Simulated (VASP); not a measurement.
# Rb3Mg2F7 (RbMgF3 (001), RbF faces, 2 units) in VASP: further runs

The runs below take Rb3Mg2F7 (RbMgF3 (001), RbF faces, 2 units) through single point, relaxation of the atoms, with PBE.

Everything below comes from runs of VASP 6.6.1. Logs are shortened: lines on timing, memory, paths and dates and some standing lists are left out, and cuts for length are marked.

## 1. The cell of the first run

The cell holds a slab with vacuum, 12 atoms: a = 4.060 Å, b = 4.060 Å, c = 26.120 Å, α = 90.00°, β = 90.00°, γ = 90.00°.

## 2. Single point, PBE

File INCAR:

```
ALGO = Normal
DIPOL = 0.5 0.5 0.500
EDIFF = 1E-6
ENCUT = 520
GGA = PE
GGA_COMPAT = F
IDIPOL = 3
ISIF = 2
ISMEAR = 0
LASPH = T
LCHARG = T
LDIPOL = T
LELF = T
LREAL = F
LVACPOTAV = T
LVHAR = T
LWAVE = F
NBANDS = 52
NELM = 120
NELMDL = -8
PREC = Accurate
SIGMA = 0.01
```

File KPOINTS:

```
k-points
0
Gamma
  6 6 1
```

File POSCAR:

```
Rb3Mg2F7
1.0
    4.0600000000      0.0000000000      0.0000000000
    0.0000000000      4.0600000000      0.0000000000
    0.0000000000      0.0000000000     26.1200000000
Rb F Mg
3 7 2
Direct
    0.0000000000      0.0000000000      0.3388941599
    0.0000000000      0.0000000000      0.5000000005
    0.0000000000      0.0000000000      0.6611058370
    0.5000000000      0.5000000000      0.3419845783
    0.0000000000      0.5000000000      0.4196347063
    0.5000000000      0.0000000000      0.4196347063
    0.5000000000      0.5000000000      0.5000000006
    0.0000000000      0.5000000000      0.5803652941
    0.5000000000      0.0000000000      0.5803652941
    0.5000000000      0.5000000000      0.6580154219
    0.5000000000      0.5000000000      0.4196724790
    0.5000000000      0.5000000000      0.5803275220
```

Potentials or basis: VASP PAW PBE potentials, release 64 (Rb_sv, F, Mg).

Started as:

```bash
> cat potpaw_PBE.64/Rb_sv/POTCAR potpaw_PBE.64/F/POTCAR potpaw_PBE.64/Mg/POTCAR > POTCAR
> mpirun -np 1 vasp_std > vasp.out
```

OUTCAR:

```text
EDIFF = 1E-6
   ENCUT = 520
   GGA = PE
   ISIF = 2
   ISMEAR = 0
   LASPH = T
   LREAL = F
   NELM = 120
   NELMDL = -8
   PREC = Accurate

 ion  position               nearest neighbor table
   1  0.000  0.000  0.339-   4 2.87   4 2.87   4 2.87   4 2.87   5 2.93   6 2.93   6 2.93   5 2.93
                            11 3.56  11 3.56  11 3.56  11 3.56   2 4.21
   2  0.000  0.000  0.500-   7 2.87   7 2.87   7 2.87   7 2.87   8 2.92   9 2.92   9 2.92   8 2.92
                             6 2.92   5 2.92   6 2.92   5 2.92  12 3.56  12 3.56  12 3.56  12 3.56
   3  0.000  0.000  0.661-  10 2.87  10 2.87  10 2.87  10 2.87   9 2.93   9 2.93   8 2.93   8 2.93
                            12 3.56  12 3.56  12 3.56  12 3.56   2 4.21
   4  0.500  0.500  0.342-  11 2.03   1 2.87   1 2.87   1 2.87   1 2.87
   5  0.000  0.500  0.420-  11 2.03  11 2.03   2 2.92   2 2.92   1 2.93   1 2.93
   6  0.500  0.000  0.420-  11 2.03  11 2.03   2 2.92   2 2.92   1 2.93   1 2.93
   7  0.500  0.500  0.500-  12 2.10  11 2.10   2 2.87   2 2.87   2 2.87   2 2.87
   8  0.000  0.500  0.580-  12 2.03  12 2.03   2 2.92   2 2.92   3 2.93   3 2.93
   9  0.500  0.000  0.580-  12 2.03  12 2.03   2 2.92   2 2.92   3 2.93   3 2.93
  10  0.500  0.500  0.658-  12 2.03   3 2.87   3 2.87   3 2.87   3 2.87
  11  0.500  0.500  0.420-   4 2.03   5 2.03   6 2.03   6 2.03   5 2.03   7 2.10   2 3.56   2 3.56
                             2 3.56   2 3.56   1 3.56   1 3.56   1 3.56   1 3.56
  12  0.500  0.500  0.580-  10 2.03   9 2.03   8 2.03   9 2.03   8 2.03   7 2.10   2 3.56   2 3.56
                             2 3.56   2 3.56   3 3.56   3 3.56   3 3.56   3 3.56

  LATTYP: Found a simple tetragonal cell.
 ALAT       =     4.0600000000
 C/A-ratio  =     6.4334975369

  Lattice vectors:

 A1 = (   4.0600000000,   0.0000000000,   0.0000000000)
 A2 = (   0.0000000000,   4.0600000000,   0.0000000000)
 A3 = (   0.0000000000,   0.0000000000,  26.1200000000)

Analysis of symmetry for initial positions (statically):
=====================================================================
 Subroutine PRICEL returns:
 Original cell was already a primitive cell.

 Routine SETGRP: Setting up the symmetry group for a
 simple tetragonal supercell.

 Subroutine GETGRP returns: Found 16 space group operations
 (whereof 16 operations were pure point group operations)
 out of a pool of 16 trial point group operations.

The static configuration has the point symmetry D_4h.

Analysis of symmetry for dynamics (positions and initial velocities):
=====================================================================
 Subroutine PRICEL returns:
 Original cell was already a primitive cell.

 Routine SETGRP: Setting up the symmetry group for a
 simple tetragonal supercell.

 Subroutine GETGRP returns: Found 16 space group operations
 (whereof 16 operations were pure point group operations)
 out of a pool of 16 trial point group operations.

The dynamic configuration has the point symmetry D_4h.

 Subroutine INISYM returns: Found 16 space group operations
 (whereof 16 operations are pure point group operations),
 and found     1 'primitive' translations

----------------------------------------------------------------------------------------

                                     Primitive cell

  volume of cell :     430.5516

  direct lattice vectors                    reciprocal lattice vectors
     4.060000000  0.000000000  0.000000000     0.246305419  0.000000000  0.000000000
     0.000000000  4.060000000  0.000000000     0.000000000  0.246305419  0.000000000
     0.000000000  0.000000000 26.120000000     0.000000000  0.000000000  0.038284839

  length of vectors
     4.060000000  4.060000000 26.120000000     0.246305419  0.246305419  0.038284839

  position of ions in fractional coordinates (direct lattice)
     0.000000000  0.000000000  0.338894160
     0.000000000  0.000000000  0.500000001
     0.000000000  0.000000000  0.661105837
     0.500000000  0.500000000  0.341984578
     0.000000000  0.500000000  0.419634706
     0.500000000  0.000000000  0.419634706
     0.500000000  0.500000000  0.500000001
     0.000000000  0.500000000  0.580365294
     0.500000000  0.000000000  0.580365294
     0.500000000  0.500000000  0.658015422
     0.500000000  0.500000000  0.419672479
     0.500000000  0.500000000  0.580327522

  ion indices of the primitive-cell ions
   primitive index   ion index
                 1           1
[... 26 lines left out ...]

  Length of vectors
     0.041050903  0.041050903  0.038284839

  Shift w.r.t. Gamma in fractional coordinates (k-lattice)
     0.000000000  0.000000000  0.000000000

 Subroutine IBZKPT returns following result:
 ===========================================

 Found     10 irreducible k-points:

 Following reciprocal coordinates:
            Coordinates               Weight
  0.000000  0.000000  0.000000      1.000000
  0.166667  0.000000  0.000000      4.000000
  0.333333  0.000000  0.000000      4.000000
  0.500000  0.000000  0.000000      2.000000
  0.166667  0.166667  0.000000      4.000000
  0.333333  0.166667  0.000000      8.000000
  0.500000  0.166667  0.000000      4.000000
  0.333333  0.333333  0.000000      4.000000
  0.500000  0.333333  0.000000      4.000000
  0.500000  0.500000  0.000000      1.000000
   k-points           NKPTS =     10   k-points in BZ     NKDIM =     10   number of bands    NBANDS=     52
   number of dos      NEDOS =    301   number of ions     NIONS =     12
   total plane-waves  NPLWV = 176400
   dimension x,y,z NGX =    30 NGY =   30 NGZ =  196
   dimension x,y,z NGXF=    60 NGYF=   60 NGZF=  392
   ions per type =               3   7   2
   NGX,Y,Z   is equivalent  to a cutoff of  12.28, 12.28, 12.47 a.u.
   NGXF,Y,Z  is equivalent  to a cutoff of  24.57, 24.57, 24.95 a.u.
 SYSTEM =  unknown system
   PREC   = accura    normal or accurate (medium, high low for compatibility)
   ISTART =      0    job   : 0-new  1-cont  2-samecut
   ICHARG =      2    charge: 1-file 2-atom 10-const
   ISPIN  =      1    spin polarized calculation?
   LNONCOLLINEAR =      F non collinear calculations
   LSORBIT =      F    spin-orbit coupling
   LASPH  =      T    aspherical Exc in radial PAW
   ENCUT  =  520.0 eV  38.22 Ry    6.18 a.u.   7.55  7.55 48.57*2*pi/ulx,y,z
   NELM   =    120;   NELMIN=  2; NELMDL= -8     # of ELM steps
   EDIFF  = 0.1E-05   stopping-criterion for ELM
   LREAL  =      F    real-space projection
   EDIFFG = 0.1E-04   stopping-criterion for IOM
   NSW    =      0    number of steps for IOM
   IBRION =     -1    ionic relax: 0-MD 1-quasi-New 2-CG
   NFREE  =      0    steps in history (QN), initial steepest desc. (CG)
   ISIF   =      2    stress and relaxation
   ISYM   =      2    0-nonsym 1-usesym 2-fastsym
   POTIM  = 0.5000    time-step for ionic-motion
   TEBEG  =    0.0;   TEEND  =   0.0 temperature during run
   PSTRESS=    0.0 pullay stress
   NELECT =      80.0000    total number of electrons
   NUPDOWN=      -1.0000    fix difference up-down
   EMIN   =  10.00;   EMAX   =-10.00  energy-range for DOS
   EFERMI =   0.00;   METHOD = LEGACY
   ISMEAR =     0;   SIGMA  =   0.01  broadening in eV -4-tet -1-fermi 0-gaus
   EFERMI_NEDOS =   21; number of points for ismear=-14 and -15
   IALGO  =     38    algorithm
   IMIX   =      4    mixing-type and parameters
     AMIX     =   0.40;   BMIX     =  1.00
     AMIX_MAG =   1.60;   BMIX_MAG =  1.00
  volume/ion in A,a.u.               =      35.88       242.13
  Fermi-wavevector in a.u.,A,eV,Ry     =   0.934178  1.765341 11.873654  0.872689
  Thomas-Fermi vector in A             =   2.060956
   LORBIT       =      0    0 simple, 1 ext, 2 COOP (PROOUT), +10 PAW based schemes
   GGA     = PE    functional components
   LHFCALC =     F    Hartree Fock is set to
   AEXX    =    0.0000 exact exchange contribution
   IVDW    =     0    specifies the selected vdW correction
   LEPSILON=     F    determine dielectric tensor
   LRPA    =     F    only Hartree local field effects (RPA)
 non-spin polarized calculation
 Gauss-broadening in eV      SIGMA  =   0.01
  energy-cutoff  :      520.00
  volume of cell :      430.55
 maximum number of plane-waves:     11657
   NGX = 15   NGY = 15   NGZ = 97

 number of electron      79.9999945 magnetization

 dipolmoment           0.000000      0.000000      0.000000 electrons x Angstroem

 Free energy of the ion-electron system (eV)
  ---------------------------------------------------
  ext. energy  EPLUGINS =         0.00000000
  ---------------------------------------------------
  free energy    TOTEN  =       -56.20096249 eV

  energy without entropy =      -56.20096249  energy(sigma->0) =      -56.20096249

 E-fermi :  -4.0017     XC(G=0):  -4.2944

 val. band max:       -4.0627528186   @ k =   0.5000   0.5000   0.0000
 cond. band min:       1.1236411931   @ k =   0.0000   0.0000   0.0000
 fundamental gap:      5.1863940117
 Fermi energy:        -4.0017348148

 k-point     1 :       0.0000    0.0000    0.0000
  band No.  band energies     occupation
      1     -27.1518      2.00000
      2     -27.1512      2.00000
      3     -26.3772      2.00000
      4     -24.0601      2.00000
      5     -24.0402      2.00000
      6     -23.6252      2.00000
[... 539 lines left out ...]
     51       6.3419      0.00000
     52       6.3729      0.00000

------------------------ aborting loop because EDIFF is reached ----------------------------------------

  FORCE on cell =-STRESS in cart. coord.  units (eV):
  Direction    XX          YY          ZZ          XY          YZ          ZX
  --------------------------------------------------------------------------------------
  -------------------------------------------------------------------------------------
  Total        1.0153168      1.0153168     -0.3622341      0.0000000     -0.0000000      0.0000000
  in kB        3.7782170      3.7782170     -1.3479526      0.0000000     -0.0000000      0.0000000
  external PRESSURE =       2.0694938 kB  Pullay stress =       0.0000000 kB

 VOLUME and BASIS-vectors are now :
 -----------------------------------------------------------------------------
  energy-cutoff  :      520.00
  volume of cell :      430.55
      direct lattice vectors                 reciprocal lattice vectors
     4.060000000  0.000000000  0.000000000     0.246305419  0.000000000  0.000000000
     0.000000000  4.060000000  0.000000000     0.000000000  0.246305419  0.000000000
     0.000000000  0.000000000 26.120000000     0.000000000  0.000000000  0.038284839

 POSITION                                       TOTAL-FORCE (eV/Angst)
 -----------------------------------------------------------------------------------
      0.00000      0.00000      8.85192         0.000000     -0.000000     -0.016917
      0.00000      0.00000     13.06000         0.000000      0.000000     -0.000000
      0.00000      0.00000     17.26808         0.000000     -0.000000      0.016917
      2.03000      2.03000      8.93264         0.000000      0.000000      0.022954
      0.00000      2.03000     10.96086         0.000000      0.000000      0.002727
      2.03000      0.00000     10.96086         0.000000      0.000000      0.002727
      2.03000      2.03000     13.06000         0.000000      0.000000     -0.000000
      0.00000      2.03000     15.15914         0.000000      0.000000     -0.002727
      2.03000      0.00000     15.15914         0.000000      0.000000     -0.002727
      2.03000      2.03000     17.18736        -0.000000      0.000000     -0.022954
      2.03000      2.03000     10.96185         0.000000      0.000000      0.000766
      2.03000      2.03000     15.15815         0.000000      0.000000     -0.000766
 -----------------------------------------------------------------------------------
    total drift:                                0.000000     -0.000000     -0.000021

  FREE ENERGIE OF THE ION-ELECTRON SYSTEM (eV)
  ---------------------------------------------------
  free  energy   TOTEN  =       -56.2009624905 eV

  energy  without entropy=      -56.2009624905  energy(sigma->0) =      -56.20096249

 vacuum level on the upper side and lower side of the slab         1.728         1.728
```

Wall time 5.8 min (1 thread of AMD EPYC 7R13 (Zen 3), shared host); peak memory 0.47 GiB.

Results:

```yaml
Free_energy: -56.2010 eV
Largest_force: 0.023 eV/Å
Band_gap_on_the_k_mesh: 5.19 eV, indirect (least direct gap 5.31 eV)
```

Forces in eV/Å, atoms in the order of the input:
```
Rb   0.000  0.000 -0.017
Rb   0.000  0.000  0.000
Rb   0.000  0.000  0.017
F    0.000  0.000  0.023
F    0.000  0.000  0.003
F    0.000  0.000  0.003
F    0.000  0.000  0.000
F    0.000  0.000 -0.003
F    0.000  0.000 -0.003
F    0.000  0.000 -0.023
Mg   0.000  0.000  0.001
Mg   0.000  0.000 -0.001
```

## 3. Single point, PBE

File INCAR:

```
SYSTEM = Rb3Mg2F7
PREC = Accurate
ENCUT = 520
EDIFF = 1E-6
ISMEAR = 0
SIGMA = 0.01
LREAL = .False.
LASPH = .True.
NELM = 120
ALGO = Normal
ISIF = 2
LWAVE = .False.
LCHARG = .True.
LDIPOL = .True.
IDIPOL = 3
DIPOL = 0.5 0.5 0.500
GGA = PE
LELF = .True.
LVHAR = .True.
LVACPOTAV = .True.
EFIELD = -0.03
NBANDS = 52
GGA_COMPAT = .False.
NELMDL = -8
```

File KPOINTS:

```
Automatic mesh
0
Gamma
  6 6 1
  0 0 0
```

File POSCAR:

```
Rb3Mg2F7
1.0
    4.0600000000      0.0000000000      0.0000000000
    0.0000000000      4.0600000000      0.0000000000
    0.0000000000      0.0000000000     26.1200000000
Rb F Mg
3 7 2
Direct
    0.0000000000      0.0000000000      0.3389855906
    0.0000000000      0.0000000000      0.5000591142
    0.0000000000      0.0000000000      0.6612765006
    0.5000000000      0.5000000000      0.3419108979
    0.0000000000      0.5000000000      0.4195693875
    0.5000000000      0.0000000000      0.4195693875
    0.5000000000      0.5000000000      0.4999403666
    0.0000000000      0.5000000000      0.5803342002
    0.5000000000      0.0000000000      0.5803342002
    0.5000000000      0.5000000000      0.6579821348
    0.5000000000      0.5000000000      0.4196768600
    0.5000000000      0.5000000000      0.5803613599
```

Potentials or basis: VASP PAW PBE potentials, release 64 (Rb_sv, F, Mg).

Started as:

```bash
> cat potpaw_PBE.64/Rb_sv/POTCAR potpaw_PBE.64/F/POTCAR potpaw_PBE.64/Mg/POTCAR > POTCAR
> mpirun -np 1 vasp_std > vasp.out
```

Run time: 5.8 min. Hardware: 1 thread of AMD EPYC 7R13 (Zen 3), shared host; peak memory 0.47 GiB.

Results (log left out):

* Free energy: -56.2014 eV
* Largest force: 0.023 eV/Å
* Band gap on the k mesh: 5.14 eV, indirect (least direct gap 5.26 eV)

Forces on the atoms (eV/Å):
```
Rb   0.000  0.000 -0.015
Rb   0.000  0.000  0.000
Rb   0.000  0.000  0.015
F    0.000  0.000  0.023
F    0.000  0.000  0.003
F    0.000  0.000  0.003
F    0.000  0.000  0.000
F    0.000  0.000 -0.003
F    0.000  0.000 -0.003
F    0.000  0.000 -0.023
Mg   0.000  0.000  0.001
Mg   0.000  0.000 -0.001
```

Levels at points of the mesh, in eV from the valence-band top:
```
           k point  band 37  band 38  band 39  band 40  band 41  band 42  band 43  band 44
(0.00, 0.00, 0.00)    -0.15    -0.15    -0.12    -0.12     5.14     5.27     6.03     6.82
(0.50, 0.00, 0.00)    -0.43    -0.39    -0.26    -0.13     7.21     7.32     7.36     7.48
(0.50, 0.50, 0.00)    -0.07    -0.07     0.00     0.00     8.70     8.70     8.78     8.78
```

(Continued in part 2 of 2.)
